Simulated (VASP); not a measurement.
Level of theory: PBE GGA, VASP's PBE PAW potentials (set 64) (plane waves; VASP).

VASP input:

### INCAR
```
SIGMA  =  0.1   ! width (eV)
SYSTEM  =  TiAl
ISMEAR  =  1   ! Methfessel-Paxton
LWAVE  =  F
NELM  =  100   ! most electronic steps
ISIF  =  2   ! forces and stress, cell fixed
LCHARG  =  F
ENCUT  =  400
LREAL  =  F
GGA  =  PE   ! PBE
PREC  =  Accurate
ALGO  =  Normal
EDIFF  =  1E-6   ! SCF stop (eV)
LASPH  =  T   ! aspherical one-centre terms
LMAXMIX  =  4
```

File KPOINTS:
```
Regular mesh
0
Gamma
 12 12 8
```

POSCAR:
```
TiAl
1
    2.8293100000     0.0000000000     0.0000000000
    0.0000000000     2.7842810000     0.0000000000
    0.0000000000     0.0000000000     3.9676390000
Ti Al
1 1
Direct
  0.0000000000   0.0000000000   0.0000000000
  0.5242410000   0.5000000000   0.5000000000
```

POTCAR, in this order: Ti_sv Al (PBE.64 set). Program: vasp_std.

Question: What will the output report for the number of irreducible k-points (NKPTS), number of bands (NBANDS), largest plane-wave count, number of space-group operations, FFT grid (NGX, NGY, NGZ)?

Answer: 
* **number of irreducible k-points (NKPTS)**: 245
* **number of bands (NBANDS)**: 11
* **largest plane-wave count**: 589
* **number of space-group operations**: 4
* **FFT grid (NGX, NGY, NGZ)**: 18 × 18 × 28

The compound is TiAl in a distorted L1_0 structure: the tetragonal cell is strained to orthorhombic (a ≠ b), and atoms are displaced from their ideal sites. The cell was not relaxed at this level. The electron count is odd and the run is not spin-polarised, which forces a metal.
